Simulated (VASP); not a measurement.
Output of a VASP run:

File OUTCAR:
```
 ion  position               nearest neighbor table
   1  0.250  0.500  0.676-   4 2.69   4 2.69   4 2.69   4 2.69   3 2.73   3 2.73   2 2.77   2 2.77
                             3 2.77   3 2.77
   2  0.750  0.500  0.324-   3 2.69   3 2.69   3 2.69   3 2.69   4 2.73   4 2.73   1 2.77   1 2.77
                             4 2.77   4 2.77
   3  0.250  0.000  0.171-   2 2.69   2 2.69   2 2.69   2 2.69   1 2.73   1 2.73   4 2.74   4 2.74
                             1 2.77   1 2.77
   4  0.750  0.000  0.829-   1 2.69   1 2.69   1 2.69   1 2.69   2 2.73   2 2.73   3 2.74   3 2.74
                             2 2.77   2 2.77
  LATTYP: Found a simple orthorhombic cell.
 ALAT       =     2.7385860865
 B/A-ratio  =     1.6044656860
 C/A-ratio  =     1.7419760059
 Subroutine PRICEL returns:
 Original cell was already a primitive cell.
 Subroutine GETGRP returns: Found  8 space group operations
The static configuration has the point symmetry C_2h.
 The point group associated with its full space group is D_2h.
The dynamic configuration has the point symmetry C_2h.
 Subroutine INISYM returns: Found  8 space group operations
 Subroutine IBZKPT returns following result:
 Found     96 irreducible k-points:

 Following reciprocal coordinates:
            Coordinates               Weight
  0.000000  0.000000  0.000000      1.000000
  0.166667  0.000000  0.000000      2.000000
  0.333333  0.000000  0.000000      2.000000
  0.500000  0.000000  0.000000      1.000000
  0.000000  0.100000  0.000000      2.000000
  0.166667  0.100000  0.000000      4.000000
  0.333333  0.100000  0.000000      4.000000
  0.500000  0.100000  0.000000      2.000000
  0.000000  0.200000  0.000000      2.000000
  0.166667  0.200000  0.000000      4.000000
  0.333333  0.200000  0.000000      4.000000
  0.500000  0.200000  0.000000      2.000000
  0.000000  0.300000  0.000000      2.000000
  0.166667  0.300000  0.000000      4.000000
  0.333333  0.300000  0.000000      4.000000
  0.500000  0.300000  0.000000      2.000000
  0.000000  0.400000  0.000000      2.000000
  0.166667  0.400000  0.000000      4.000000
  0.333333  0.400000  0.000000      4.000000
  0.500000  0.400000  0.000000      2.000000
  0.000000  0.500000  0.000000      1.000000
  0.166667  0.500000  0.000000      2.000000
  0.333333  0.500000  0.000000      2.000000
  0.500000  0.500000  0.000000      1.000000
  0.000000  0.000000  0.166667      2.000000
  0.166667  0.000000  0.166667      4.000000
  0.333333  0.000000  0.166667      4.000000
  0.500000  0.000000  0.166667      2.000000
  0.000000  0.100000  0.166667      4.000000
  0.166667  0.100000  0.166667      8.000000
  0.333333  0.100000  0.166667      8.000000
  0.500000  0.100000  0.166667      4.000000
  0.000000  0.200000  0.166667      4.000000
  0.166667  0.200000  0.166667      8.000000
  0.333333  0.200000  0.166667      8.000000
  0.500000  0.200000  0.166667      4.000000
  0.000000  0.300000  0.166667      4.000000
  0.166667  0.300000  0.166667      8.000000
  0.333333  0.300000  0.166667      8.000000
  0.500000  0.300000  0.166667      4.000000
   k-points           NKPTS =     96   k-points in BZ     NKDIM =     96   number of bands    NBANDS=     27
   number of dos      NEDOS =    301   number of ions     NIONS =      4
   total plane-waves  NPLWV =  17280
   dimension x,y,z NGX =    30 NGY =   18 NGZ =   32
   dimension x,y,z NGXF=    60 NGYF=   36 NGZF=   64
   ions per type =               2   2
   PREC   = accura    normal or accurate (medium, high low for compatibility)
   ISTART =      0    job   : 0-new  1-cont  2-samecut
   ICHARG =      2    charge: 1-file 2-atom 10-const
   ISPIN  =      1    spin polarized calculation?
   LNONCOLLINEAR =      F non collinear calculations
   LSORBIT =      F    spin-orbit coupling
   INIWAV =      1    electr: 0-lowe 1-rand  2-diag
   ENCUT  =  400.0 eV  29.40 Ry    5.42 a.u.   7.17  4.47  7.78*2*pi/ulx,y,z
   NELM   =    100;   NELMIN=  2; NELMDL= -5     # of ELM steps
...
```

### OSZICAR
```
...
DAV:   7    -0.465794686817E+02    0.20245E+00   -0.35840E+00  6530   0.125E+01    0.428E+00
DAV:   8    -0.463253612105E+02    0.25411E+00   -0.12060E+00  7340   0.868E+00    0.106E+00
DAV:   9    -0.463058079958E+02    0.19553E-01   -0.29286E-02  5975   0.142E+00    0.343E-01
DAV:  10    -0.463044610184E+02    0.13470E-02   -0.24749E-03  7595   0.398E-01    0.117E-01
DAV:  11    -0.463044285451E+02    0.32473E-04   -0.36973E-04  7198   0.115E-01    0.391E-02
DAV:  12    -0.463044295223E+02   -0.97726E-06   -0.22861E-05  6498   0.478E-02    0.105E-02
DAV:  13    -0.463044291946E+02    0.32771E-06   -0.25866E-06  4317   0.116E-02
   1 F= -.46304429E+02 E0= -.46304414E+02  d E =-.463044E+02
       N       E                     dE             d eps       ncg     rms          rms(c)
DAV:   1    -0.463066173505E+02   -0.21878E-02   -0.17328E-01  5217   0.369E+00    0.562E-01
DAV:   2    -0.463048511505E+02    0.17662E-02   -0.10418E-02  5588   0.931E-01    0.136E-01
DAV:   3    -0.463046181696E+02    0.23298E-03   -0.18955E-03  7433   0.401E-01    0.773E-02
DAV:   4    -0.463045250105E+02    0.93159E-04   -0.84712E-04  7412   0.220E-01    0.656E-02
DAV:   5    -0.463045150519E+02    0.99586E-05   -0.80197E-05  7298   0.678E-02    0.266E-02
DAV:   6    -0.463045162633E+02   -0.12114E-05   -0.76505E-06  5199   0.210E-02    0.712E-03
DAV:   7    -0.463045162892E+02   -0.25923E-07   -0.59068E-07  3255   0.774E-03
   2 F= -.46304516E+02 E0= -.46304524E+02  d E =-.870946E-04
       N       E                     dE             d eps       ncg     rms          rms(c)
DAV:   1    -0.463049757106E+02   -0.45945E-03   -0.29947E-02  5199   0.153E+00    0.236E-01
DAV:   2    -0.463046699234E+02    0.30579E-03   -0.17900E-03  5502   0.386E-01    0.564E-02
DAV:   3    -0.463046287267E+02    0.41197E-04   -0.31474E-04  7424   0.164E-01    0.314E-02
DAV:   4    -0.463046140109E+02    0.14716E-04   -0.13969E-04  7402   0.895E-02    0.278E-02
DAV:   5    -0.463046121125E+02    0.18983E-05   -0.14417E-05  6494   0.288E-02    0.112E-02
DAV:   6    -0.463046123018E+02   -0.18930E-06   -0.13517E-06  3226   0.101E-02
   3 F= -.46304612E+02 E0= -.46304612E+02  d E =-.183107E-03
       N       E                     dE             d eps       ncg     rms          rms(c)
DAV:   1    -0.463053190922E+02   -0.70698E-03   -0.98154E-02  5187   0.276E+00    0.354E-01
DAV:   2    -0.463048188179E+02    0.50027E-03   -0.53630E-03  5516   0.654E-01    0.878E-02
DAV:   3    -0.463047363907E+02    0.82427E-04   -0.10337E-03  7533   0.268E-01    0.565E-02
DAV:   4    -0.463046780731E+02    0.58318E-04   -0.42045E-04  7354   0.158E-01    0.425E-02
DAV:   5    -0.463046750203E+02    0.30528E-05   -0.34818E-05  7326   0.479E-02    0.171E-02
DAV:   6    -0.463046754907E+02   -0.47044E-06   -0.20660E-06  3975   0.122E-02
   4 F= -.46304675E+02 E0= -.46304678E+02  d E =-.631889E-04
       N       E                     dE             d eps       ncg     rms          rms(c)
DAV:   1    -0.463047984965E+02   -0.12348E-03   -0.13752E-02  5190   0.103E+00    0.134E-01
DAV:   2    -0.463047274518E+02    0.71045E-04   -0.75242E-04  5500   0.245E-01    0.327E-02
DAV:   3    -0.463047158363E+02    0.11615E-04   -0.14850E-04  7503   0.101E-01    0.216E-02
DAV:   4    -0.463047072699E+02    0.85664E-05   -0.60542E-05  7346   0.597E-02    0.153E-02
DAV:   5    -0.463047068199E+02    0.45007E-06   -0.44115E-06  5270   0.176E-02
   5 F= -.46304707E+02 E0= -.46304710E+02  d E =-.945180E-04
```

**OUTCAR**
```
------------------------ aborting loop because EDIFF is reached ----------------------------------------
  FORCE on cell =-STRESS in cart. coord.  units (eV):
  Direction    XX          YY          ZZ          XY          YZ          ZX
  --------------------------------------------------------------------------------------
  Total        0.0579997     -0.0427329      0.0088152      0.0000000      0.0000000      0.0000000
  in kB        1.6181890     -1.1922461      0.2459429      0.0000000      0.0000000      0.0000000
  external PRESSURE =       0.2239619 kB  Pullay stress =       0.0000000 kB
  volume of cell :       57.43
      direct lattice vectors                 reciprocal lattice vectors
     4.390740022  0.000000000  0.000000000     0.227752041  0.000000000 -0.000000000
     0.000000000  2.740518083  0.000000000     0.000000000  0.364894509  0.000000000
     0.000000000  0.000000000  4.772399272    -0.000000000  0.000000000  0.209538210
  FREE ENERGIE OF THE ION-ELECTRON SYSTEM (eV)
  ---------------------------------------------------
  free  energy   TOTEN  =       -46.3047068199 eV

  energy  without entropy=      -46.3047152242  energy(sigma->0) =      -46.30470962

 reached required accuracy - stopping structural energy minimisation
```
(Selected blocks of OUTCAR.)

### POSCAR
```
MoIr
1
    4.3939674040     0.0000000000    -0.0000000000
    0.0000000000     2.7385860865     0.0000000000
    0.0000000000     0.0000000000     4.7705512528
Ir Mo
2 2
Direct
  0.2500000000   0.5000000000   0.6763897321
  0.7500000000   0.5000000000   0.3236102679
  0.2500000000   0.0000000000   0.1709344846
  0.7500000000   0.0000000000   0.8290655154
```

Task: Write an INCAR and KPOINTS that could have produced this output.

Result: One answer among several that fit: the input of the run itself, LDA (Ceperley-Alder, Perdew-Zunger), plane waves, VASP's LDA PAW potentials (set 64).

**KPOINTS**
```
Automatic mesh
0
Gamma
6 10 6
0 0 0
```

**INCAR**
```
SYSTEM = MoIr
PREC = Accurate; ENCUT = 400; LREAL = .False.
LASPH = .True.
EDIFF = 1E-6; NELM = 100; ALGO = Normal
LMAXMIX = 6
ISMEAR = 1; SIGMA = 0.1
IBRION = 2; NSW = 60; ISIF = 3
EDIFFG = -0.02
LWAVE = .False.; LCHARG = .False.
```

POTCAR, in this order: Ir Mo_sv (LDA.64 set). Program: vasp_std.

The structure comes from a measured MoIr entry (Pmma) of the Crystallography Open Database, whose conditions weren't checked. This run relaxes it. Symmetry was kept, so distortions that lower it aren't found. The start is the result of an earlier pass.
